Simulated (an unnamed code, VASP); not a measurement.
# SnSe2 in two plane-wave programs, part 2 of 2

Wanted: the spread between two codes on one cell, functional and k mesh. Of the first pair: The structure shown is the start of the unnamed-code relaxation below; VASP solves that cell, so the two are compared at the walk's first step.

VASP 6.6.1 and the unnamed code.

So far: Starting point; the unnamed code: relaxation, r2SCAN with D3(BJ); VASP: single point, r2SCAN with D3(BJ), start cell, pair 1.

**3. VASP: single point, r2SCAN with D3(BJ), start cell, pair 1 (continued)**

Level of this step: r2SCAN with D3(BJ); plane waves and PAW (Se, Sn_d) (VASP).

Numbers of over 12 decimals in the logs are rounded to 6 here.

Parts of OUTCAR (step 3):

```text
ion  position               nearest neighbor table
   1  0.333  0.667  0.000-   3 2.74   3 2.74   3 2.74
   2  0.667  0.333  0.518-   3 2.74   3 2.74   3 2.74
   3  0.000  0.000  0.259-   1 2.74   2 2.74   1 2.74   2 2.74   1 2.74   2 2.74

  LATTYP: Found a hexagonal cell.
 ALAT       =     3.8600000000
 C/A-ratio  =     1.5906735751

 Subroutine GETGRP returns: Found 12 space group operations
 (whereof  6 operations were pure point group operations)

The static configuration has the point symmetry C_3v.
 The point group associated with its full space group is D_3d.

 Found     35 irreducible k-points:

   k-points           NKPTS =     35   k-points in BZ     NKDIM =     35   number of bands    NBANDS=     19

   dimension x,y,z NGX =    28 NGY =   28 NGZ =   42
   dimension x,y,z NGXF=    56 NGYF=   56 NGZF=   84

   ENCUT  =  440.0 eV  32.34 Ry    5.69 a.u.   6.60  6.60 10.50*2*pi/ulx,y,z

   NELECT =      26.0000    total number of electrons

 k-points in reciprocal lattice and weights: Automatic mesh
   0.00000000  0.00000000  0.00000000       0.004
   0.12500000  0.00000000  0.00000000       0.023
   0.25000000  0.00000000  0.00000000       0.023
   0.37500000 -0.00000000  0.00000000       0.023
   0.50000000  0.00000000  0.00000000       0.012
   0.12500000  0.12500000  0.00000000       0.023
   0.25000000  0.12500000  0.00000000       0.047
   0.37500000  0.12500000  0.00000000       0.047
   0.25000000  0.25000000  0.00000000       0.023
[...]
0.25000000  0.25000000  0.50000000       0.023
   0.37500000  0.25000000  0.50000000       0.023

 average (electrostatic) potential at core
       1 -58.0667       2 -58.0667       3-108.6506

 E-fermi :   4.1353

 k-point     1 :       0.0000    0.0000    0.0000
  band No.  band energies     occupation
    ...
      9       3.0276      2.00000
     10       3.0276      2.00000
     11       3.2554      2.00000
     12       3.2554      2.00000
     13       3.6089      2.00000
     14       4.8671      0.00000
     15       7.1432      0.00000
     16       8.6132      0.00000
     17       8.6132      0.00000
     18      12.4231      0.00000
    ...

 k-point     2 :       0.1250    0.0000    0.0000
  band No.  band energies     occupation
    ...
      9       1.6341      2.00000
     10       2.4627      2.00000
     11       2.5409      2.00000
     12       3.5123      2.00000
     13       3.6693      2.00000
     14       5.8243      0.00000
     15       7.7467      0.00000
     16       8.4129      0.00000
     17       8.8636      0.00000
     18      11.8347      0.00000
    ...

 k-point     3 :       0.2500    0.0000    0.0000
  band No.  band energies     occupation
    ...
      9       0.1673      2.00000
     10       1.3456      2.00000
     11       1.7721      2.00000
     12       3.4201      2.00000
     13       3.5250      2.00000
     14       5.7909      0.00000
     15       7.9459      0.00000
     16       9.2153      0.00000
     17       9.5877      0.00000
     18      10.6092      0.00000
    ...

 Edisp (eV)   -0.49558

  Total      -0.81312    -0.81312    -0.71213    -0.00000     0.00000     0.00000
  in kB     -16.44341   -16.44341   -14.40109    -0.00000     0.00000     0.00000
  external pressure =      -15.76 kB  Pullay stress =        0.00 kB

  energy-cutoff  :      440.00
  volume of cell :       79.23
      direct lattice vectors                 reciprocal lattice vectors
     3.860000000  0.000000000  0.000000000     0.259067358  0.149572611  0.000000000
    -1.930000000  3.342858000  0.000000000     0.000000000  0.299145222  0.000000000
     0.000000000  0.000000000  6.140000000     0.000000000  0.000000000  0.162866450

 POSITION                                       TOTAL-FORCE (eV/Angst)
 -----------------------------------------------------------------------------------
     -0.00000      2.22857      0.00000        -0.000000      0.000000      0.278794
      1.93000      1.11429      3.18000         0.000000     -0.000000     -0.278794
      0.00000      0.00000      1.59000         0.000000     -0.000000      0.000000
 -----------------------------------------------------------------------------------
    total drift:                                0.000000     -0.000000     -0.000524

  FREE ENERGIE OF THE ION-ELECTRON SYSTEM (eV)
  ---------------------------------------------------
  free  energy   TOTEN  =       -55.1070232263 eV

  energy  without entropy=      -55.1070232263  energy(sigma->0) =      -55.10702323

 total charge
# of ion       s       p       d       tot
------------------------------------------
    1        1.482   2.345   0.026   3.853
    2        1.482   2.345   0.026   3.853
    3        1.025   1.021  10.092  12.138
--------------------------------------------------
tot          3.989   5.710  10.145  19.845

[... 3 further parts left out ...]
```

The run ends at a pressure of -1.58 GPa, with forces up to 0.28 eV/Å.

**4. Comparison**

Known differences besides the potentials themselves: VASP keeps PBE cores, the unnamed code makes them for the functional; fixed occupations in the unnamed code, narrow Gaussian smearing in VASP; the data sets hold 46 valence electrons in the unnamed code (on its default PAW (the set named soft_2) files) and 26 in VASP; the cutoff is 500 eV in the unnamed code and 440 eV in VASP. Total energies have different zeros and are not compared.

Forces (eV/Å; atoms numbered as in POSCAR):

| atom | unnamed code x, y, z | VASP x, y, z |
| --- | --- | --- |
| Se1 | 0.000, 0.000, 0.290 | 0.000, 0.000, 0.279 |
| Se2 | 0.000, 0.000, -0.290 | 0.000, 0.000, -0.279 |
| Sn3 | 0.000, 0.000, 0.000 | 0.000, 0.000, 0.000 |

The forces differ by 5.2 meV/Å r.m.s., which is 3.9 % of the r.m.s. force of 0.131 eV/Å (both taken over all components).

**5. The unnamed code: relaxation, r2SCAN with D3(BJ)**

This run makes the geometry at which the two programs are then compared. The cell compared in this pair holds 79.62 Å³, against 79.23 Å³ for the pair before.

The structure compared here is the end of the unnamed-code relaxation.

This is the run of step 2 again, met here at its other cell.

**6. VASP: single point, r2SCAN with D3(BJ), cell relaxed in part, pair 2**

The same cell, functional and mesh now go to VASP, with its own data sets.

INCAR reads:

```
SYSTEM = SnSe2
PREC = Accurate
ENCUT = 550
EDIFF = 1E-06
NELM = 120
ISMEAR = 0
SIGMA = 0.01
LREAL = .FALSE.
ALGO = Normal
METAGGA = R2SCAN
IVDW = 12
VDW_S6 = 1
VDW_S8 = 0.78981345
VDW_A1 = 0.49484001
VDW_A2 = 5.73083694
LASPH = .TRUE.
NBANDS = 19
LORBIT = 11
LWAVE = .FALSE.
LCHARG = .FALSE.
ISIF = 2
GGA_COMPAT = .FALSE.
EFERMI = MIDGAP
LMIXTAU = .TRUE.
KPAR = 2
```

POSCAR reads:

```
SnSe2
1.0
    3.8600000000      0.0000000000      0.0000000000
   -1.9300000000      3.3428580586      0.0000000000
    0.0000000000      0.0000000000      6.1704615906
Se Sn
2 1
Direct
    0.3333333333      0.6666666667      0.0058331196
    0.6666666667      0.3333333333      0.5120821898
    0.0000000000      0.0000000000      0.2589576547
```

KPOINTS reads:

```
Automatic mesh
0
Gamma
8 8 4
0 0 0
```

PAW data sets: Se and Sn_d (PBE family, release 64).

Command:

```sh
mpirun -np 2 vasp_std
```

Log:

```text
[banner, memory and clock lines left out]
running    2 mpi-ranks, on    1 nodes
[...]
[... a notice as in an earlier step ...]

 LDA part: xc-table for (None), standard interpolation
 POSCAR, INCAR and KPOINTS ok, starting setup
[...]
entering main loop
       N       E                     dE             d eps       ncg     rms          rms(c)
DAV:   1     0.169254701878E+03    0.16925E+03   -0.13210E+04  1347   0.168E+03
DAV:   2    -0.339771640775E+02   -0.20323E+03   -0.19724E+03  1414   0.410E+02
DAV:   3    -0.583024249642E+02   -0.24325E+02   -0.23829E+02  1655   0.125E+02
DAV:   4    -0.590766665622E+02   -0.77424E+00   -0.77299E+00  1547   0.232E+01
[...]
DAV:  18    -0.546246681958E+02    0.16374E-05   -0.18339E-07   891   0.425E-03    0.230E-02
DAV:  19    -0.546247158707E+02   -0.47675E-04   -0.59287E-05  1330   0.704E-02    0.115E-02
DAV:  20    -0.546247151024E+02    0.76832E-06   -0.31977E-06  1477   0.133E-02
   1 F= -.55117398E+02 E0= -.55117398E+02  d E =0.000000E+00
```

Parts of OUTCAR (step 6):

```text
 Edisp (eV)   -0.49268

  Total      -0.54622    -0.54622     0.03139     0.00000    -0.00000     0.00000
  in kB     -10.99144   -10.99144     0.63163     0.00000    -0.00000     0.00000
  external pressure =       -7.12 kB  Pullay stress =        0.00 kB

 POSITION                                       TOTAL-FORCE (eV/Angst)
 -----------------------------------------------------------------------------------
     -0.00000      2.22857      0.03599         0.000000     -0.000000     -0.013988
      1.93000      1.11429      3.15978        -0.000000      0.000000      0.013988
      0.00000      0.00000      1.59789        -0.000000      0.000000     -0.000000
 -----------------------------------------------------------------------------------
    total drift:                               -0.000000     -0.000000      0.000006

  FREE ENERGIE OF THE ION-ELECTRON SYSTEM (eV)
  ---------------------------------------------------
  free  energy   TOTEN  =       -55.1173977909 eV

  energy  without entropy=      -55.1173977909  energy(sigma->0) =      -55.11739779

[... 1 part as in an earlier step ...]

[... 2 further parts left out ...]
[key lines of the parts left out:]
E-fermi :   4.0829
```

The run ends at a pressure of -0.71 GPa, with forces up to 0.014 eV/Å.

**7. Comparison**

What differs besides the data sets and the points named for the pairs above, as far as they apply: the data sets hold 46 valence electrons in the unnamed code (on its default PAW (the set named soft_2) files) and 26 in VASP; the cutoff is 500 eV in the unnamed code and 550 eV in VASP; the unnamed code's pressure holds a Pulay correction, VASP's none. Total energies have different zeros and are not compared.

Both answers:

```csv
quantity,unnamed code,VASP,difference
pressure (GPa),-0.75,-0.71,-0.04
gap on the k mesh (eV),0.997,0.996,+0.001
```

The largest component of a force difference here is 13 meV/Å. A gap on the mesh is an upper bound, since the band edges may lie between its points.

**8. Results**

| Property | Result |
| --- | --- |
| r.m.s. force difference (single point, r2SCAN with D3(BJ), start cell, pair 1) | 5.2 meV/Å |
| difference in gap on the k mesh (single point, r2SCAN with D3(BJ), cell relaxed in part, pair 2) | 8.5e-4 eV |

What this shows: The r.m.s. force difference is 5.2 meV/Å (single point, r2SCAN with D3(BJ), start cell, pair 1), within the 12 meV/Å picked in this series as the mark of a large difference. The data sets hold unlike numbers of valence electrons (46 in the unnamed code and 26 in VASP), so part of the differences may come from the potentials. Such differences can come from data sets, numerical settings and the points named under the comparisons, not from the functional's error against experiment.

[Lines on the potential files, build, host, timing and source positions are cut from VASP's logs without a mark.]

[Logs are printed without paths, hosts, clocks, repeated set-up lines and the standing remarks that a program may print on its own settings, such as how far it seeks lower states.]

[Hosts, paths, dates, database ids (printed as entryN), source tags and the programs' standing remarks are cut or masked in the printed files.]

[VASP runs that did not converge can be left out without a line of their own.]
